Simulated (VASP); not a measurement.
Calculation: PBEsol GGA, VASP's PBE PAW potentials (set 64) (plane waves; VASP).

A VASP calculation is set up with these files.

POSCAR:
```
KNbO3
3.9597060
  0.9999999740   0.0000000000   0.0000000000
  0.0000000000   0.7176087181   0.7200582139
  0.0000000000  -0.7176087181   0.7200582139
K Nb O
1 1 3
Cart
  0.4999999870  -0.0000000000   0.7378518707
  0.0000000000   0.0000000000   0.0005858235
  0.0000000000   0.3617019110   0.4043094454
  0.0000000000  -0.3617019110   0.4043094454
  0.4999999870   0.0000000000   0.0486068183
```

KPOINTS:
```
Automatic mesh
0
Gamma
6 6 6
0 0 0
```

**INCAR**
```
SYSTEM = KNbO3
PREC = Accurate
ENCUT = 520
EDIFF = 1E-7
NELM = 100
ALGO = Normal
LREAL = .FALSE.
LASPH = .TRUE.
ISMEAR = -5
GGA = PS
LMAXMIX = 4
LWAVE = .FALSE.
LCHARG = .TRUE.
LORBIT = 11
NEDOS = 601
ISIF = 2
LEFG = .TRUE.
```

POTCAR, in this order: K_sv Nb_sv O (PBE.64 set). Program: vasp_std.

What VASP printed:

OUTCAR:
```
 ion  position               nearest neighbor table
   1  0.500  0.512  0.512-   5 2.73   4 2.78   3 2.78   3 2.78   4 2.78   5 2.84   5 2.84   4 2.87
                             3 2.87   4 2.87   3 2.87   2 3.42   2 3.42
   2  0.000  0.000  0.000-   3 1.89   4 1.89   5 1.99   5 1.99   3 2.15   4 2.15   1 3.42   1 3.42
  LATTYP: Found a base centered orthorhombic cell.
 ALAT       =     5.6830390934
 B/A-ratio  =     1.0034134143
 C/A-ratio  =     0.6967585181
 Subroutine PRICEL returns:
 Original cell was already a primitive cell.
 Subroutine GETGRP returns: Found  4 space group operations
The static configuration has the point symmetry C_2v.
The dynamic configuration has the point symmetry C_2v.
 Subroutine INISYM returns: Found  4 space group operations
 Subroutine IBZKPT returns following result:
 Found     52 irreducible k-points:

 Following reciprocal coordinates:
            Coordinates               Weight
  0.000000  0.000000  0.000000      1.000000
  0.166667  0.000000  0.000000      2.000000
  0.333333  0.000000  0.000000      2.000000
  0.500000  0.000000  0.000000      1.000000
  0.000000  0.166667 -0.000000      4.000000
  0.166667  0.166667 -0.000000      8.000000
  0.333333  0.166667 -0.000000      8.000000
  0.500000  0.166667 -0.000000      4.000000
  0.000000  0.333333  0.000000      4.000000
  0.166667  0.333333  0.000000      8.000000
  0.333333  0.333333  0.000000      8.000000
  0.500000  0.333333  0.000000      4.000000
  0.000000  0.500000  0.000000      2.000000
  0.166667  0.500000  0.000000      4.000000
  0.333333  0.500000  0.000000      4.000000
  0.500000  0.500000  0.000000      2.000000
  0.000000  0.166667  0.166667      2.000000
  0.166667  0.166667  0.166667      4.000000
  0.333333  0.166667  0.166667      4.000000
  0.500000  0.166667  0.166667      2.000000
  0.000000  0.333333  0.166667      4.000000
...
```

OSZICAR:
```
       N       E                     dE             d eps       ncg     rms          rms(c)
DAV:   1     0.402421846820E+03    0.40242E+03   -0.22411E+04  2496   0.167E+03
DAV:   2    -0.216222563745E+02   -0.42404E+03   -0.41859E+03  3224   0.544E+02
DAV:   3    -0.482141267275E+02   -0.26592E+02   -0.26523E+02  4072   0.126E+02
DAV:   4    -0.491393343983E+02   -0.92521E+00   -0.92451E+00  4104   0.202E+01
DAV:   5    -0.491512356313E+02   -0.11901E-01   -0.11900E-01  3904   0.220E+00    0.193E+01
DAV:   6    -0.409922085698E+02    0.81590E+01   -0.50044E+01  3824   0.506E+01    0.867E+00
DAV:   7    -0.407594199318E+02    0.23279E+00   -0.41713E+00  3616   0.146E+01    0.459E+00
DAV:   8    -0.407380660191E+02    0.21354E-01   -0.52087E-01  4664   0.635E+00    0.116E+00
DAV:   9    -0.407283408323E+02    0.97252E-02   -0.72018E-02  3712   0.238E+00    0.594E-01
DAV:  10    -0.407289473865E+02   -0.60655E-03   -0.13654E-02  3488   0.943E-01    0.895E-02
DAV:  11    -0.407290043672E+02   -0.56981E-04   -0.84090E-04  4320   0.256E-01    0.533E-02
DAV:  12    -0.407290111010E+02   -0.67338E-05   -0.81852E-05  3536   0.650E-02    0.221E-02
DAV:  13    -0.407290262904E+02   -0.15189E-04   -0.34617E-05  3952   0.653E-02    0.132E-02
DAV:  14    -0.407290272981E+02   -0.10077E-05   -0.48953E-06  3720   0.168E-02    0.696E-03
DAV:  15    -0.407290268577E+02    0.44040E-06   -0.24690E-06  3664   0.111E-02    0.129E-03
DAV:  16    -0.407290267438E+02    0.11395E-06   -0.23475E-07  2856   0.478E-03    0.512E-04
DAV:  17    -0.407290267417E+02    0.20186E-08   -0.20440E-08  2208   0.167E-03
   1 F= -.40729027E+02 E0= -.40729027E+02  d E =0.000000E+00
```

**OUTCAR**
```
------------------------ aborting loop because EDIFF is reached ----------------------------------------
  FORCE on cell =-STRESS in cart. coord.  units (eV):
  Direction    XX          YY          ZZ          XY          YZ          ZX
  --------------------------------------------------------------------------------------
  Total        0.0479008     -0.0093208     -0.0224736      0.0000000      0.0000000      0.0000000
  in kB        1.1961314     -0.2327504     -0.5611878      0.0000000      0.0000000      0.0000000
  external PRESSURE =       0.1340644 kB  Pullay stress =       0.0000000 kB
  volume of cell :       64.16
      direct lattice vectors                 reciprocal lattice vectors
     3.959705897  0.000000000  0.000000000     0.252544009  0.000000000  0.000000000
     0.000000000  2.841519547  2.851218830     0.000000000  0.175962189  0.175363601
     0.000000000 -2.841519547  2.851218830     0.000000000 -0.175962189  0.175363601
 POSITION                                       TOTAL-FORCE (eV/Angst)
 -----------------------------------------------------------------------------------
      1.97985      0.00000      2.92168         0.000000      0.000000      0.017735
      0.00000      0.00000      0.00232         0.000000      0.000000      0.002253
      0.00000      1.43223      1.60095         0.000000      0.012503      0.001651
      0.00000     -1.43223      1.60095         0.000000     -0.012503      0.001651
      1.97985      0.00000      0.19247         0.000000      0.000000     -0.023291
 -----------------------------------------------------------------------------------
    total drift:                                0.000000     -0.000000     -0.000222
  FREE ENERGIE OF THE ION-ELECTRON SYSTEM (eV)
  ---------------------------------------------------
  free  energy   TOTEN  =       -40.7290267417 eV

  energy  without entropy=      -40.7290267417  energy(sigma->0) =      -40.72902674

 total charge

# of ion       s       p       d       tot
------------------------------------------
    1        1.960   5.585   0.047   7.592
    2        2.213   6.141   2.082  10.436
    3        1.565   3.471   0.000   5.036
    4        1.565   3.471   0.000   5.036
    5        1.563   3.479   0.000   5.042
--------------------------------------------------
tot          8.865  22.147   2.129  33.141
```
(Selected blocks of OUTCAR.)

**OUTCAR**
```
 val. band max:        3.1462212706   @ k =   0.5000   0.5000   0.5000

 cond. band min:       5.0764214160   @ k =   0.0000   0.0000   0.0000


 Fermi energy:         3.1657822581

 k-point     1 :       0.0000    0.0000    0.0000
  band No.  band energies     occupation
      1     -51.4542      2.00000
      2     -27.6468      2.00000
      3     -27.6135      2.00000
      4     -27.5723      2.00000
      5     -23.9815      2.00000
      6     -13.9261      2.00000
      7     -13.4613      2.00000
      8     -13.4249      2.00000
      9      -7.6052      2.00000
     10      -7.6049      2.00000
     11      -7.5919      2.00000
     12       0.9075      2.00000
     13       0.9222      2.00000
     14       0.9428      2.00000
     15       1.6504      2.00000
     16       1.8123      2.00000
     17       2.0087      2.00000
     18       2.0217      2.00000
     19       2.1729      2.00000
     20       2.3062      2.00000
     21       5.0764      0.00000
     22       5.4411      0.00000
     23       5.4869      0.00000
     24       8.9167      0.00000

 k-point     2 :       0.1667    0.0000    0.0000
  band No.  band energies     occupation
      1     -51.4535      2.00000
      2     -27.6455      2.00000
      3     -27.6156      2.00000
      4     -27.6088      2.00000
      5     -23.9736      2.00000
      6     -13.8582      2.00000
      7     -13.4181      2.00000
      8     -13.2991      2.00000
      9      -7.5950      2.00000
     10      -7.5949      2.00000
     11      -7.5598      2.00000
     12       0.1812      2.00000
     13       0.8532      2.00000
     14       0.8583      2.00000
     15       1.3559      2.00000
     16       1.4836      2.00000
     17       1.6608      2.00000
     18       1.9312      2.00000
     19       2.1592      2.00000
     20       2.2369      2.00000
     21       5.4448      0.00000
     22       5.7597      0.00000
     23       5.7934      0.00000
     24       8.9129      0.00000
...
```

The structure comes from a computed database's KNbO3 entry (Amm2); how it stands against other phases isn't given here. It was relaxed first.
